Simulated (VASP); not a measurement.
Calculation: PBE GGA, VASP's PBE PAW potentials (set 64) (plane waves; VASP 6.6.1).

A VASP calculation is set up with these files.

INCAR:
```
ALGO  =  Normal
EDIFF  =  1E-6
ENCUT  =  400
GGA  =  PE
ISMEAR  =  0
LASPH  =  .True.
LCHARG  =  .False.
LMAXMIX  =  4
LREAL  =  .False.
LWAVE  =  .True.
NELM  =  100
PREC  =  Accurate
SIGMA  =  0.05
SYSTEM  =  Al3GaAs4
```

File POSCAR:
```
Al3GaAs4
1.0
  5.7362598489   0.0000000000   0.0000000000
  0.0000000000   5.7362598489   0.0000000000
  0.0000000000   0.0000000000   5.7362598489
Ga As Al
1 4 3
direct
  1.0000000000   1.0000000000   1.0000000000
  0.2507920078   0.2507920078   0.2507920078
  0.7492079922   0.7492079922   0.2507920078
  0.7492079922   0.2507920078   0.7492079922
  0.2507920078   0.7492079922   0.7492079922
  0.5000000000   0.5000000000   1.0000000000
  0.5000000000   1.0000000000   0.5000000000
  1.0000000000   0.5000000000   0.5000000000
```

**KPOINTS**
```
Automatic mesh
0
Gamma
4 4 4
0 0 0
```

POTCAR, in this order: Ga_d As Al (PBE.64 set). Program: vasp_std.

What VASP printed:

OSZICAR:
```
       N       E                     dE             d eps       ncg     rms          rms(c)
DAV:   1     0.206781011916E+03    0.20678E+03   -0.15011E+04   560   0.129E+03
DAV:   2    -0.107529482974E+02   -0.21753E+03   -0.21144E+03   604   0.268E+02
DAV:   3    -0.362740004048E+02   -0.25521E+02   -0.24158E+02   636   0.911E+01
DAV:   4    -0.371937313412E+02   -0.91973E+00   -0.91741E+00   652   0.177E+01
DAV:   5    -0.372132668201E+02   -0.19535E-01   -0.19519E-01   718   0.264E+00    0.610E+00
DAV:   6    -0.365081783349E+02    0.70509E+00   -0.13577E+00   756   0.100E+01    0.357E+00
DAV:   7    -0.364061604296E+02    0.10202E+00   -0.69018E-01   644   0.334E+00    0.120E+00
DAV:   8    -0.364082069639E+02   -0.20465E-02   -0.58565E-02   632   0.234E+00    0.207E-01
DAV:   9    -0.364093005323E+02   -0.10936E-02   -0.54628E-03   740   0.987E-01    0.113E-01
DAV:  10    -0.364095934659E+02   -0.29293E-03   -0.54426E-04   604   0.150E-01    0.538E-02
DAV:  11    -0.364098144007E+02   -0.22093E-03   -0.35280E-04   578   0.108E-01    0.827E-03
DAV:  12    -0.364098151218E+02   -0.72104E-06   -0.10703E-05   718   0.245E-02    0.596E-03
DAV:  13    -0.364098166794E+02   -0.15577E-05   -0.52181E-06   544   0.135E-02    0.275E-03
DAV:  14    -0.364098170660E+02   -0.38662E-06   -0.27483E-07   366   0.483E-03
   1 F= -.36409817E+02 E0= -.36409817E+02  d E =-.197651E-15
```

### OUTCAR
```
------------------------ aborting loop because EDIFF is reached ----------------------------------------
  FORCE on cell =-STRESS in cart. coord.  units (eV):
  Direction    XX          YY          ZZ          XY          YZ          ZX
  --------------------------------------------------------------------------------------
  Total       -0.0301301     -0.0301301     -0.0301301      0.0000000     -0.0000000      0.0000000
  in kB       -0.2557553     -0.2557553     -0.2557553      0.0000000     -0.0000000      0.0000000
  external PRESSURE =      -0.2557553 kB  Pullay stress =       0.0000000 kB
  volume of cell :      188.75
      direct lattice vectors                 reciprocal lattice vectors
     5.736259849  0.000000000  0.000000000     0.174329620  0.000000000  0.000000000
     0.000000000  5.736259849  0.000000000     0.000000000  0.174329620  0.000000000
     0.000000000  0.000000000  5.736259849     0.000000000  0.000000000  0.174329620
 POSITION                                       TOTAL-FORCE (eV/Angst)
 -----------------------------------------------------------------------------------
      0.00000      0.00000      0.00000        -0.000000      0.000000      0.000000
      1.43861      1.43861      1.43861         0.008068      0.008068      0.008068
      4.29765      4.29765      1.43861        -0.008068     -0.008068      0.008068
      4.29765      1.43861      4.29765        -0.008068      0.008068     -0.008068
      1.43861      4.29765      4.29765         0.008068     -0.008068     -0.008068
      2.86813      2.86813      0.00000        -0.000000      0.000000     -0.000000
      2.86813      0.00000      2.86813        -0.000000     -0.000000      0.000000
      0.00000      2.86813      2.86813        -0.000000      0.000000      0.000000
 -----------------------------------------------------------------------------------
    total drift:                                0.000000      0.000000     -0.000000
  FREE ENERGIE OF THE ION-ELECTRON SYSTEM (eV)
  ---------------------------------------------------
  free  energy   TOTEN  =       -36.4098170660 eV

  energy  without entropy=      -36.4098170660  energy(sigma->0) =      -36.40981707
```
(Selected blocks of OUTCAR.)

**OUTCAR**
```
 val. band max:        3.5379837159   @ k =   0.0000   0.0000   0.0000

 cond. band min:       4.5617276852   @ k =   0.5000   0.5000   0.5000


 Fermi energy:         3.8096989092

 k-point     1 :       0.0000    0.0000    0.0000
  band No.  band energies     occupation
      1     -10.9181      2.00000
      2     -10.9181      2.00000
      3     -10.9181      2.00000
      4     -10.8521      2.00000
      5     -10.8521      2.00000
      6      -8.2929      2.00000
      7      -6.3285      2.00000
      8      -6.3285      2.00000
      9      -6.3285      2.00000
     10      -2.5560      2.00000
     11      -1.8358      2.00000
     12      -1.8358      2.00000
     13       1.3523      2.00000
     14       1.3523      2.00000
     15       1.3523      2.00000
     16       1.3567      2.00000
     17       1.3567      2.00000
     18       1.3567      2.00000
     19       3.5380      2.00000
     20       3.5380      2.00000
     21       3.5380      2.00000
     22       4.6944      0.00000
     23       5.0738      0.00000
     24       5.0738      0.00000
     25       5.0738      0.00000
     26       5.4442      0.00000

 k-point     2 :       0.2500    0.0000    0.0000
  band No.  band energies     occupation
      1     -10.9190      2.00000
      2     -10.9186      2.00000
      3     -10.9186      2.00000
      4     -10.8521      2.00000
      5     -10.8517      2.00000
      6      -8.0917      2.00000
      7      -6.7600      2.00000
      8      -6.3125      2.00000
      9      -6.3125      2.00000
     10      -2.3185      2.00000
     11      -1.7095      2.00000
     12      -1.2748      2.00000
     13       0.8496      2.00000
     14       0.9005      2.00000
     15       1.0145      2.00000
     16       1.0145      2.00000
     17       1.5718      2.00000
     18       1.5718      2.00000
     19       2.0221      2.00000
     20       3.0387      2.00000
     21       3.0387      2.00000
     22       5.2424      0.00000
...
```
